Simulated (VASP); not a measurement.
# Si24H6CF2 in VASP: further runs

Si24H6CF2 is run at these levels: PBEsol; tasks: single point.

Program: VASP 6.6.1. These are calculated values, not measurements. Logs are shortened: lines on timing, memory, paths and dates and some standing lists are left out, and cuts for length are marked.

## (1) The cell of the first run

The cell holds a slab with vacuum, 33 atoms: a = 11.519 Å, b = 7.679 Å, c = 20.419 Å, α = 90.00°, β = 90.00°, γ = 60.00°.

## (2) Single point, PBEsol

INCAR reads:

```
SYSTEM = Si24H6CF2
PREC     = Accurate       ! precision mode
ENCUT    = 520            ! plane-wave cutoff, eV
EDIFF    = 1E-7           ! SCF threshold, eV
ISMEAR   = -1             ! smearing method
SIGMA    = 0.05           ! smearing width, eV
LREAL    = Auto         
LASPH    = .TRUE.         ! aspherical terms in the spheres
NELM     = 100            ! most SCF steps
ALGO     = Normal         ! electronic algorithm
ISIF     = 2              ! what is computed and relaxed
LWAVE    = .FALSE.        ! write WAVECAR
LCHARG   = .TRUE.         ! write CHGCAR
GGA      = PS             ! functional
LELF     = .TRUE.         ! ELF
LVHAR    = .TRUE.       
NBANDS   = 82             ! bands
```

KPOINTS reads:

```
regular mesh
0
G
  1 2 1
  0 0 0
```

POSCAR reads:

```
Si24H6CF2
1.0
   11.5187690000      0.0000000000      0.0000000000
    3.8395900000      6.6503650000      0.0000000000
    0.0000000000      0.0000000000     20.4187650000
H Si C F
6 24 1 2
Direct
    0.1111112624      0.1666675438      0.0489745585
    0.4444454929      0.1666675438      0.0489745585
    0.7777797233      0.1666675438      0.0489745585
    0.1111108194      0.6666701752      0.0489745585
    0.4444450498      0.6666701752      0.0489745585
    0.7777792802      0.6666701752      0.0489745585
    0.1111112624      0.1666675438      0.1224363961
    0.4444454929      0.1666675438      0.1224363961
    0.7777797233      0.1666675438      0.1224363961
    0.1111108194      0.6666701752      0.1224363961
    0.4444450498      0.6666701752      0.1224363961
    0.7777792802      0.6666701752      0.1224363961
   -0.1109082658      0.3329591684      0.1579331561
    0.2223053106      0.3334253082      0.1582367984
    0.5551693979      0.3334553818      0.1582710805
   -0.1113432393      0.8334580132      0.1577862324
    0.2223835536      0.8325407703      0.1583690297
    0.5558508594      0.8331572778      0.1575119749
   -0.1120448272      0.3381919639      0.2715051571
    0.2199718616      0.3339666319      0.2717206452
    0.5583547567      0.3351244631      0.2719900053
   -0.1118944463      0.8372472789      0.2711378480
    0.2197478453      0.8442243396      0.2719900053
    0.5540760901      0.8375179407      0.2707509489
   -0.0010593149      0.0047666557      0.3003658644
    0.3348544215      0.0029923170      0.3043572910
    0.6670777113      0.0018194490      0.3003315822
   -0.0007008676      0.5049948386      0.3014922793
    0.3330660939      0.5050249122      0.2876275818
    0.6670917006      0.5055812726      0.3012572014
    0.3413614475      0.5015213451      0.4722518722
    0.2668216084      0.6529716790      0.5108487218
    0.4315648466      0.3643108311      0.5107360803
```

Potentials or basis: VASP PAW PBE potentials, release 64 (H, Si, C, F).

The run is started by

```sh
$ cat potpaw_PBE.64/H/POTCAR potpaw_PBE.64/Si/POTCAR potpaw_PBE.64/C/POTCAR potpaw_PBE.64/F/POTCAR > POTCAR
$ mpirun -np 1 vasp_std > vasp.out
```

OUTCAR:

```text
SYSTEM = Si24H6CF2
   PREC = Accurate
   ENCUT = 520
   EDIFF = 1E-7
   ISMEAR = -1
   LREAL = Auto
   LASPH = .TRUE.
   NELM = 100
   ISIF = 2
   GGA = PS

 ion  position               nearest neighbor table
   1  0.111  0.167  0.049-   7 1.50
   2  0.444  0.167  0.049-   8 1.50
   3  0.778  0.167  0.049-   9 1.50
   4  0.111  0.667  0.049-  10 1.50
   5  0.444  0.667  0.049-  11 1.50
   6  0.778  0.667  0.049-  12 1.50
   7  0.111  0.167  0.122-   1 1.50  13 2.33  14 2.34  17 2.34
   8  0.444  0.167  0.122-   2 1.50  18 2.33  15 2.33  14 2.33
   9  0.778  0.167  0.122-   3 1.50  16 2.33  13 2.33  15 2.34
  10  0.111  0.667  0.122-   4 1.50  17 2.33  16 2.33  14 2.33
  11  0.444  0.667  0.122-   5 1.50  18 2.33  17 2.33  15 2.33
  12  0.778  0.667  0.122-   6 1.50  18 2.33  16 2.33  13 2.33
[... 10 lines left out ...]
  23  0.220  0.844  0.272-  25 2.28  29 2.28  26 2.30  17 2.32
  24  0.554  0.838  0.271-  26 2.29  30 2.29  27 2.30  18 2.31
  25  0.999  0.005  0.300-  23 2.28  19 2.29  22 2.30
  26  0.335  0.003  0.304-  24 2.29  20 2.30  23 2.30
  27  0.667  0.002  0.300-  22 2.28  21 2.29  24 2.30
  28  0.999  0.505  0.301-  20 2.28  22 2.29  19 2.30
  29  0.333  0.505  0.288-  21 2.27  23 2.28  20 2.29
  30  0.667  0.506  0.301-  19 2.29  24 2.29  21 2.30
  31  0.341  0.502  0.472-  32 1.31  33 1.31
  32  0.267  0.653  0.511-  31 1.31
  33  0.432  0.364  0.511-  31 1.31

  LATTYP: Found a simple monoclinic cell.
 ALAT       =     7.6791800344
 B/A-ratio  =     2.6589772487
 C/A-ratio  =     1.3228755546
 COS(beta)  =    -0.1889823052

  Lattice vectors:

 A1 = (   3.8395900000,   6.6503650000,   0.0000000000)
 A2 = (   0.0000000000,   0.0000000000,  20.4187650000)
 A3 = (   7.6791790000,  -6.6503650000,   0.0000000000)

Analysis of symmetry for initial positions (statically):
=====================================================================
 Subroutine PRICEL returns:
 Original cell was already a primitive cell.

 Routine SETGRP: Setting up the symmetry group for a
 simple monoclinic supercell.

 Subroutine GETGRP returns: Found  1 space group operations
 (whereof  1 operations were pure point group operations)
 out of a pool of  4 trial point group operations.

The static configuration has the point symmetry C_1 .

Analysis of symmetry for dynamics (positions and initial velocities):
=====================================================================
 Subroutine PRICEL returns:
 Original cell was already a primitive cell.

 Routine SETGRP: Setting up the symmetry group for a
 simple monoclinic supercell.

 Subroutine GETGRP returns: Found  1 space group operations
 (whereof  1 operations were pure point group operations)
 out of a pool of  4 trial point group operations.

The dynamic configuration has the point symmetry C_1 .

 Subroutine INISYM returns: Found  1 space group operations
 (whereof  1 operations are pure point group operations),
 and found     1 'primitive' translations

----------------------------------------------------------------------------------------

                                     Primitive cell

  volume of cell :    1564.1594

  direct lattice vectors                    reciprocal lattice vectors
    11.518769000  0.000000000  0.000000000     0.086814832 -0.050122567  0.000000000
     3.839590000  6.650365000  0.000000000     0.000000000  0.150367687  0.000000000
     0.000000000  0.000000000 20.418765000     0.000000000  0.000000000  0.048974558

  length of vectors
    11.518769000  7.679180034 20.418765000     0.100245134  0.150367687  0.048974558

  position of ions in fractional coordinates (direct lattice)
     0.111111262  0.166667544  0.048974558
     0.444445493  0.166667544  0.048974558
     0.777779723  0.166667544  0.048974558
     0.111110819  0.666670175  0.048974558
     0.444445050  0.666670175  0.048974558
     0.777779280  0.666670175  0.048974558
[... 25 lines left out ...]
     0.266821608  0.652971679  0.510848722
     0.431564847  0.364310831  0.510736080

  ion indices of the primitive-cell ions
   primitive index   ion index
                 1           1
                 2           2
                 3           3
                 4           4
                 5           5
                 6           6
[... 25 lines left out ...]
                32          32
                33          33

----------------------------------------------------------------------------------------

 KPOINTS: regular mesh

Automatic generation of k-mesh.
 Grid dimensions read from file:
 generate k-points for:    1    2    1

 Generating k-lattice:

  Cartesian coordinates                     Fractional coordinates (reciprocal lattice)
     0.086814832 -0.050122567  0.000000000     1.000000000  0.000000000  0.000000000
     0.000000000  0.075183843  0.000000000     0.000000000  0.500000000  0.000000000
     0.000000000  0.000000000  0.048974558     0.000000000  0.000000000  1.000000000

  Length of vectors
     0.100245134  0.075183843  0.048974558

  Shift w.r.t. Gamma in fractional coordinates (k-lattice)
     0.000000000  0.000000000  0.000000000

 Subroutine IBZKPT returns following result:
 ===========================================

 Found      2 irreducible k-points:

 Following reciprocal coordinates:
            Coordinates               Weight
  0.000000  0.000000  0.000000      1.000000
  0.000000  0.500000  0.000000      1.000000
   k-points           NKPTS =      2   k-points in BZ     NKDIM =      2   number of bands    NBANDS=     82
   number of dos      NEDOS =    301   number of ions     NIONS =     33
   total plane-waves  NPLWV = 864000
   dimension x,y,z NGX =    90 NGY =   60 NGZ =  160
   dimension x,y,z NGXF=   180 NGYF=  120 NGZF=  320
   ions per type =               6  24   1   2
   NGX,Y,Z   is equivalent  to a cutoff of  12.99, 12.99, 13.03 a.u.
   NGXF,Y,Z  is equivalent  to a cutoff of  25.98, 25.98, 26.05 a.u.
 SYSTEM =  Si24H6CF2
   PREC   = accura    normal or accurate (medium, high low for compatibility)
   ISTART =      0    job   : 0-new  1-cont  2-samecut
   ICHARG =      2    charge: 1-file 2-atom 10-const
   ISPIN  =      1    spin polarized calculation?
   LNONCOLLINEAR =      F non collinear calculations
   LSORBIT =      F    spin-orbit coupling
   LASPH  =      T    aspherical Exc in radial PAW
   ENCUT  =  520.0 eV  38.22 Ry    6.18 a.u.  21.42 14.28 37.97*2*pi/ulx,y,z
   NELM   =    100;   NELMIN=  2; NELMDL= -5     # of ELM steps
   EDIFF  = 0.1E-06   stopping-criterion for ELM
   LREAL  =      T    real-space projection
   EDIFFG = 0.1E-05   stopping-criterion for IOM
   NSW    =      0    number of steps for IOM
   IBRION =     -1    ionic relax: 0-MD 1-quasi-New 2-CG
   NFREE  =      0    steps in history (QN), initial steepest desc. (CG)
   ISIF   =      2    stress and relaxation
   ISYM   =      2    0-nonsym 1-usesym 2-fastsym
   POTIM  = 0.5000    time-step for ionic-motion
   TEBEG  =    0.0;   TEEND  =   0.0 temperature during run
   PSTRESS=    0.0 pullay stress
   NELECT =     120.0000    total number of electrons
   NUPDOWN=      -1.0000    fix difference up-down
   EMIN   =  10.00;   EMAX   =-10.00  energy-range for DOS
   EFERMI =   0.00;   METHOD = LEGACY
   ISMEAR =    -1;   SIGMA  =   0.05  broadening in eV -4-tet -1-fermi 0-gaus
   EFERMI_NEDOS =   21; number of points for ismear=-14 and -15
   IALGO  =     38    algorithm
   IMIX   =      4    mixing-type and parameters
     AMIX     =   0.40;   BMIX     =  1.00
     AMIX_MAG =   1.60;   BMIX_MAG =  1.00
  volume/ion in A,a.u.               =      47.40       319.86
  Fermi-wavevector in a.u.,A,eV,Ry     =   0.695625  1.314540  6.583771  0.483894
  Thomas-Fermi vector in A             =   1.778449
   LORBIT       =      0    0 simple, 1 ext, 2 COOP (PROOUT), +10 PAW based schemes
   GGA     = PS    functional components
   LHFCALC =     F    Hartree Fock is set to
   AEXX    =    0.0000 exact exchange contribution
   IVDW    =     0    specifies the selected vdW correction
   LEPSILON=     F    determine dielectric tensor
   LRPA    =     F    only Hartree local field effects (RPA)
 non-spin polarized calculation
  energy-cutoff  :      520.00
  volume of cell :     1564.16
 maximum number of plane-waves:     42150
 NGX is ok and might be reduce to    90
   NGX = 43   NGY = 29   NGZ = 75

 number of electron     119.9999996 magnetization

 Free energy of the ion-electron system (eV)
  ---------------------------------------------------
  ext. energy  EPLUGINS =         0.00000000
  ---------------------------------------------------
  free energy    TOTEN  =      -161.79970960 eV

  energy without entropy =     -161.63969780  energy(sigma->0) =     -161.71970370

 E-fermi :  -1.0423     XC(G=0):  -3.9822

 val. band max:       -1.0575761318   @ k =   0.0000   0.0000   0.0000
 cond. band min:      -0.9277013360   @ k =   0.0000   0.5000   0.0000
 fundamental gap:      0.1298747958
 Fermi energy:        -1.0422709729

 k-point     1 :       0.0000    0.0000    0.0000
  band No.  band energies     occupation
      1     -30.5951      2.00000
      2     -28.6002      2.00000
      3     -14.3366      2.00000
      4     -12.9065      2.00000
      5     -11.7511      2.00000
      6     -11.6798      2.00000
[... 64 lines left out ...]
     71       1.0948      0.00000
     72       1.3911      0.00000

 k-point     2 :       0.0000    0.5000    0.0000
  band No.  band energies     occupation
      1     -30.5951      2.00000
      2     -28.6002      2.00000
      3     -14.3366      2.00000
      4     -12.2268      2.00000
      5     -12.1629      2.00000
      6     -11.9025      2.00000
[... 64 lines left out ...]
     71       1.5755      0.00000
     72       1.5898      0.00000
 [bands above 72 left out]

------------------------ aborting loop because EDIFF is reached ----------------------------------------

  FORCE on cell =-STRESS in cart. coord.  units (eV):
  Direction    XX          YY          ZZ          XY          YZ          ZX
  --------------------------------------------------------------------------------------
  -------------------------------------------------------------------------------------
  Total       15.3242725      6.1261116      7.9541206      1.0534143      0.3485883     -0.2996084
  in kB       15.6967386      6.2750106      8.1474505      1.0790182      0.3570609     -0.3068906
  external PRESSURE =      10.0397333 kB  Pullay stress =       0.0000000 kB

 VOLUME and BASIS-vectors are now :
 -----------------------------------------------------------------------------
  energy-cutoff  :      520.00
  volume of cell :     1564.16
      direct lattice vectors                 reciprocal lattice vectors
    11.518769000  0.000000000  0.000000000     0.086814832 -0.050122567  0.000000000
     3.839590000  6.650365000  0.000000000     0.000000000  0.150367687  0.000000000
     0.000000000  0.000000000 20.418765000     0.000000000  0.000000000  0.048974558

 POSITION                                       TOTAL-FORCE (eV/Angst)
 -----------------------------------------------------------------------------------
      1.91980      1.10840      1.00000         0.017191      0.008848     -0.143998
      5.75940      1.10840      1.00000        -0.011097      0.033367     -0.167344
      9.59900      1.10840      1.00000        -0.022417      0.037237     -0.159602
      3.83960      4.43360      1.00000        -0.009489      0.030962     -0.163898
      7.67920      4.43360      1.00000        -0.001631      0.031884     -0.165370
     11.51880      4.43360      1.00000         0.003359      0.015035     -0.166296
[... 25 lines left out ...]
      5.58060      4.34250     10.43090        -0.079108      0.327660      0.227032
      6.36990      2.42280     10.42860         0.177114     -0.291393      0.227776
 -----------------------------------------------------------------------------------
    total drift:                               -0.003832     -0.006367      0.033799

  FREE ENERGIE OF THE ION-ELECTRON SYSTEM (eV)
  ---------------------------------------------------
  free  energy   TOTEN  =      -161.7997096039 eV

  energy  without entropy=     -161.6396978024  energy(sigma->0) =     -161.71970370
```

Wall time 29 min (1 thread of Intel Xeon 8259CL, shared host); peak memory 1.6 GiB.

What came out:

```
Free energy            : -161.7997 eV
Largest force          : 0.607 eV/Å
Band gap on the k mesh : zero (bands 60 and 61 overlap by 0.17 eV)
```

Forces on the atoms (eV/Å):
```
H    0.017  0.009 -0.144
H   -0.011  0.033 -0.167
H   -0.022  0.037 -0.160
H   -0.009  0.031 -0.164
H   -0.002  0.032 -0.165
H    0.003  0.015 -0.166
Si   0.034 -0.042  0.044
Si   0.033  0.012 -0.021
Si   0.014 -0.001  0.022
Si   0.043 -0.035  0.002
Si   0.018 -0.027 -0.019
Si   0.044 -0.023 -0.035
Si  -0.038 -0.043 -0.212
Si   0.011 -0.009 -0.296
Si  -0.062 -0.027 -0.257
Si  -0.033 -0.043 -0.215
Si  -0.037 -0.080 -0.283
Si  -0.021 -0.044 -0.187
Si   0.091  0.000  0.288
Si   0.075 -0.073  0.239
Si   0.129 -0.008  0.252
Si   0.101 -0.001  0.262
Si   0.152  0.079  0.270
Si   0.027  0.034  0.247
Si  -0.088  0.014  0.146
Si  -0.071  0.021  0.317
Si  -0.114  0.014  0.154
Si  -0.077  0.039  0.179
Si  -0.118  0.041  0.019
Si  -0.076  0.041  0.194
C   -0.110 -0.034 -0.596
F   -0.079  0.328  0.227
F    0.177 -0.291  0.228
```

Caveat: the k points lie up to 0.57 Å⁻¹ apart; there is no dipole correction, which matters where the two faces differ; the PAW data sets were made with another functional, which shifts forces and pressure a little.

(Part 1 of 2 ends here.)

The gap in the log of VASP goes by the Fermi energy; the results here count the filled bands.